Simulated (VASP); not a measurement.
# TcS2 (Fm-3m) in VASP: a series of runs, part 2 of 2

VASP 6.6.1.

## (3) Single point, PBE+U, collinear spin

INCAR reads:

```
PREC = Accurate
ENCUT = 500
EDIFF = 1E-6
ISMEAR = 0
SIGMA = 0.05
LREAL = F
LASPH = T
NELM = 200
ALGO = Normal
ISIF = 2
LWAVE = F
LCHARG = F
ISPIN = 2
MAGMOM = 3.5 -0.39 -0.39
LORBIT = 11
LMAXMIX = 4
LDAU = T
LDAUTYPE = 1
LDAUL = 2 -1
LDAUU = 8 0
LDAUJ = 0.9 0
LDAUPRINT = 1
GGA = PE
NBANDS = 24
GGA_COMPAT = F
```

KPOINTS reads:

```
regular mesh
0
Gamma
  6 6 6
```

POSCAR reads:

```
TcS2
1.0
    0.0000000000      2.9899595100      2.9899595100
    2.9899595100      0.0000000000      2.9899595100
    2.9899595100      2.9899595100      0.0000000000
Tc S
1 2
Direct
    0.0000000000      0.0000000000      0.0000000000
    0.2500000000      0.2500000000      0.2500000000
    0.7500000000      0.7500000000      0.7500000000
```

Potentials or basis: VASP PAW PBE potentials, release 64 (Tc_pv, S).

The run is started by

```sh
> cat potpaw_PBE.64/Tc_pv/POTCAR potpaw_PBE.64/S/POTCAR > POTCAR
> mpirun -np 1 vasp_std > vasp.out
```

OUTCAR:

```text
PREC = Accurate
   ENCUT = 500
   EDIFF = 1E-6
   ISMEAR = 0
   LREAL = F
   LASPH = T
   NELM = 200
   ISIF = 2
   ISPIN = 2
   LORBIT = 11
   GGA = PE

 ion  position               nearest neighbor table
   1  0.000  0.000  0.000-   3 2.59   3 2.59   3 2.59   2 2.59   2 2.59   2 2.59   3 2.59   2 2.59

   2  0.250  0.250  0.250-   1 2.59   1 2.59   1 2.59   1 2.59
   3  0.750  0.750  0.750-   1 2.59   1 2.59   1 2.59   1 2.59

  LATTYP: Found a face centered cubic cell.
 ALAT       =     5.9799190200

  Lattice vectors:

 A1 = (   0.0000000000,   2.9899595100,   2.9899595100)
 A2 = (   2.9899595100,   0.0000000000,   2.9899595100)
 A3 = (   2.9899595100,   2.9899595100,   0.0000000000)

Analysis of symmetry for initial positions (statically):
=====================================================================
 Subroutine PRICEL returns:
 Original cell was already a primitive cell.

 Routine SETGRP: Setting up the symmetry group for a
 face centered cubic supercell.

 Subroutine GETGRP returns: Found 48 space group operations
 (whereof 48 operations were pure point group operations)
 out of a pool of 48 trial point group operations.

The static configuration has the point symmetry O_h .

Analysis of symmetry for dynamics (positions and initial velocities):
=====================================================================
 Subroutine PRICEL returns:
 Original cell was already a primitive cell.

 Routine SETGRP: Setting up the symmetry group for a
 face centered cubic supercell.

 Subroutine GETGRP returns: Found 48 space group operations
 (whereof 48 operations were pure point group operations)
 out of a pool of 48 trial point group operations.

The dynamic configuration has the point symmetry O_h .

Analysis of structural, dynamic, and magnetic symmetry:
=====================================================================
 Subroutine PRICEL returns:
 Original cell was already a primitive cell.

 Routine SETGRP: Setting up the symmetry group for a
 face centered cubic supercell.

 Subroutine GETGRP returns: Found 48 space group operations
 (whereof 48 operations were pure point group operations)
 out of a pool of 48 trial point group operations.

The overall configuration has the point symmetry O_h .

 Subroutine INISYM returns: Found 48 space group operations
 (whereof 48 operations are pure point group operations),
 and found     1 'primitive' translations

----------------------------------------------------------------------------------------

                                     Primitive cell

  volume of cell :      53.4596

  direct lattice vectors                    reciprocal lattice vectors
     0.000000000  2.989959510  2.989959510    -0.167226345  0.167226345  0.167226345
[... 118 lines left out ...]
 maximum number of plane-waves:      1380
   NGX = 15   NGY = 15   NGZ = 15

atom =   1  type =  1  l = 2

 onsite density matrix

spin component  1

  0.8342 -0.0000  0.0000 -0.0000  0.0000
 -0.0000  0.8342  0.0000 -0.0000  0.0000
  0.0000  0.0000  0.9174 -0.0000  0.0000
 -0.0000 -0.0000 -0.0000  0.8342  0.0000
  0.0000  0.0000  0.0000  0.0000  0.9174

spin component  2

  0.1872  0.0000 -0.0000  0.0000  0.0000
  0.0000  0.1872 -0.0000  0.0000 -0.0000
 -0.0000 -0.0000  0.0249 -0.0000 -0.0000
  0.0000  0.0000 -0.0000  0.1872  0.0000
  0.0000 -0.0000 -0.0000  0.0000  0.0249

 occupancies and eigenvectors

  o =  0.0249  v =  0.0000  0.0000  0.0000  0.0000  0.0000 -0.0000 -0.0000  0.0130 -0.0000  0.9999      0.0000  0.0000  0.0000  0.0000  0.0000  0.0000  0.0000  0.0000  0.0000  0.0000
  o =  0.0249  v =  0.0000  0.0000  0.0000  0.0000  0.0000  0.0000 -0.0000  0.9999  0.0000 -0.0130      0.0000  0.0000  0.0000  0.0000  0.0000  0.0000  0.0000  0.0000  0.0000  0.0000
  o =  0.1872  v =  0.0000  0.0000  0.0000  0.0000  0.0000 -0.9999  0.0005  0.0000  0.0131 -0.0000      0.0000  0.0000  0.0000  0.0000  0.0000  0.0000  0.0000  0.0000  0.0000  0.0000
  o =  0.1872  v =  0.0000  0.0000  0.0000  0.0000  0.0000  0.0130  0.1662 -0.0000  0.9860 -0.0000      0.0000  0.0000  0.0000  0.0000  0.0000  0.0000  0.0000  0.0000  0.0000  0.0000
  o =  0.1872  v =  0.0000  0.0000  0.0000  0.0000  0.0000 -0.0017  0.9861  0.0000 -0.1662  0.0000      0.0000  0.0000  0.0000  0.0000  0.0000  0.0000  0.0000  0.0000  0.0000  0.0000
  o =  0.8342  v =  0.0000 -0.2254 -0.0000  0.9743 -0.0000  0.0000  0.0000  0.0000  0.0000  0.0000      0.0000  0.0000  0.0000  0.0000  0.0000  0.0000  0.0000  0.0000  0.0000  0.0000
  o =  0.8342  v =  0.0000 -0.9743  0.0000 -0.2254  0.0000  0.0000  0.0000  0.0000  0.0000  0.0000      0.0000  0.0000  0.0000  0.0000  0.0000  0.0000  0.0000  0.0000  0.0000  0.0000
  o =  0.8342  v =  1.0000  0.0000  0.0000  0.0000  0.0000  0.0000  0.0000  0.0000  0.0000  0.0000      0.0000  0.0000  0.0000  0.0000  0.0000  0.0000  0.0000  0.0000  0.0000  0.0000
  o =  0.9174  v =  0.0000  0.0000  1.0000  0.0000 -0.0045  0.0000  0.0000  0.0000  0.0000  0.0000      0.0000  0.0000  0.0000  0.0000  0.0000  0.0000  0.0000  0.0000  0.0000  0.0000
  o =  0.9174  v =  0.0000 -0.0000  0.0045  0.0000  1.0000  0.0000  0.0000  0.0000  0.0000  0.0000      0.0000  0.0000  0.0000  0.0000  0.0000  0.0000  0.0000  0.0000  0.0000  0.0000

 number of electron      25.0000005 magnetization       3.0048271

 Free energy of the ion-electron system (eV)
  ---------------------------------------------------
  ext. energy  EPLUGINS =         0.00000000
  ---------------------------------------------------
  free energy    TOTEN  =       -12.41468273 eV

  energy without entropy =      -12.41021768  energy(sigma->0) =      -12.41245021

 E-fermi :   8.2940     XC(G=0): -10.8310

 val. band max:        8.2926336463   @ k =  -0.1667   0.1667   0.0000
 cond. band min:       8.3160759455   @ k =   0.5000   0.3333   0.0000
 fundamental gap:      0.0234422992
 Fermi energy:         8.2940343884

 spin component 1

 k-point     1 :       0.0000    0.0000    0.0000
  band No.  band energies     occupation
      1     -33.2320      1.00000
      2     -33.2320      1.00000
      3     -33.2320      1.00000
      4      -7.2310      1.00000
      5      -2.8576      1.00000
      6       0.3176      1.00000
[... 421 lines left out ...]
     23      20.4813      0.00000
     24      20.7214      0.00000
 Fermi energy:         8.2940343884

 spin component 2

 k-point     1 :       0.0000    0.0000    0.0000
  band No.  band energies     occupation
      1     -30.4924      1.00000
      2     -30.4924      1.00000
      3     -30.4924      1.00000
      4      -7.5099      1.00000
      5      -3.3874      1.00000
      6       2.4647      1.00000
[... 421 lines left out ...]
     23      21.2255      0.00000
     24      21.4399      0.00000

------------------------ aborting loop because EDIFF is reached ----------------------------------------

  FORCE on cell =-STRESS in cart. coord.  units (eV):
  Direction    XX          YY          ZZ          XY          YZ          ZX
  --------------------------------------------------------------------------------------
  -------------------------------------------------------------------------------------
  Total        5.0686781      5.0686781      5.0686781      0.0000000     -0.0000000      0.0000000
  in kB      151.9075552    151.9075552    151.9075552      0.0000000     -0.0000000      0.0000000
  external PRESSURE =     151.9075552 kB  Pullay stress =       0.0000000 kB

 VOLUME and BASIS-vectors are now :
 -----------------------------------------------------------------------------
  energy-cutoff  :      500.00
  volume of cell :       53.46
      direct lattice vectors                 reciprocal lattice vectors
     0.000000000  2.989959510  2.989959510    -0.167226345  0.167226345  0.167226345
     2.989959510  0.000000000  2.989959510     0.167226345 -0.167226345  0.167226345
     2.989959510  2.989959510  0.000000000     0.167226345  0.167226345 -0.167226345

 POSITION                                       TOTAL-FORCE (eV/Angst)
 -----------------------------------------------------------------------------------
      0.00000      0.00000      0.00000         0.000000      0.000000      0.000000
      1.49498      1.49498      1.49498         0.000000      0.000000     -0.000000
      4.48494      4.48494      4.48494        -0.000000     -0.000000      0.000000
 -----------------------------------------------------------------------------------
    total drift:                                0.000000     -0.000000      0.000000

  FREE ENERGIE OF THE ION-ELECTRON SYSTEM (eV)
  ---------------------------------------------------
  free  energy   TOTEN  =       -12.4146827309 eV

  energy  without entropy=      -12.4102176797  energy(sigma->0) =      -12.41245021

 total charge

# of ion       s       p       d       tot
------------------------------------------
    1        0.306   6.360   4.907  11.573
    2        1.390   2.318   0.000   3.708
    3        1.390   2.318   0.000   3.708
--------------------------------------------------
tot          3.086  10.995   4.907  18.989

 magnetization (x)

# of ion       s       p       d       tot
------------------------------------------
    1        0.049   0.069   3.704   3.822
    2        0.014  -0.356   0.000  -0.342
    3        0.014  -0.356   0.000  -0.342
--------------------------------------------------
tot          0.077  -0.643   3.704   3.139
```

Run time: 1.8 min. Hardware: 1 thread of Intel Xeon 8259CL, shared host; peak memory 0.18 GiB.

Results:

| Quantity | Value |
| --- | --- |
| Free energy | -12.4147 eV |
| Pressure | 15.2 GPa |
| Band gap on the k mesh | zero (filled and empty bands overlap) |
| Net moment | 3.00 μB per cell |
| Site moments | Tc +3.82; S -0.34 μB |
| Valence electrons inside the program's atomic spheres | Tc 11.57; S 3.71 |

Levels at points of the mesh, in eV from the Fermi level:
Spin up:
| k point | band 10 | band 11 | band 12 | band 13 | band 14 | band 15 | band 16 | band 17 | band 18 | band 19 |
| --- | --- | --- | --- | --- | --- | --- | --- | --- | --- | --- |
| (0.00, 0.00, 0.00) | -6.41 | -1.05 | -1.05 | -1.05 | 0.00 | 0.00 | 0.00 | 3.89 | 3.89 | 3.89 |
| (0.50, 0.00, 0.00) | -5.55 | -3.47 | -3.46 | -3.46 | -2.69 | 0.04 | 0.04 | 6.26 | 6.86 | 8.10 |
| (0.50, 0.50, 0.00) | -5.50 | -5.50 | -5.16 | -3.56 | 0.47 | 1.34 | 1.34 | 2.90 | 6.84 | 7.45 |
Spin down:
| k point | band 8 | band 9 | band 10 | band 11 | band 12 | band 13 | band 14 | band 15 |
| --- | --- | --- | --- | --- | --- | --- | --- | --- |
| (0.00, 0.00, 0.00) | -5.83 | -1.43 | -1.43 | -1.43 | 1.31 | 1.31 | 4.37 | 4.37 |
| (0.50, 0.00, 0.00) | -4.28 | -3.75 | -3.72 | -3.72 | 1.60 | 1.60 | 2.33 | 4.65 |
| (0.50, 0.50, 0.00) | -5.72 | -2.11 | -2.11 | -0.03 | 0.55 | 2.48 | 2.86 | 3.31 |

Eigenvalues of the final occupation matrices:
```csv
site,spin,trace,eigenvalues
site 1 d,1,4.34,0.83 0.83 0.83 0.92 0.92
site 1 d,2,0.61,0.02 0.02 0.19 0.19 0.19
```

Caveat: the cell stands under pressure.

The gap in the log of VASP goes by the Fermi energy; the results here count the filled bands.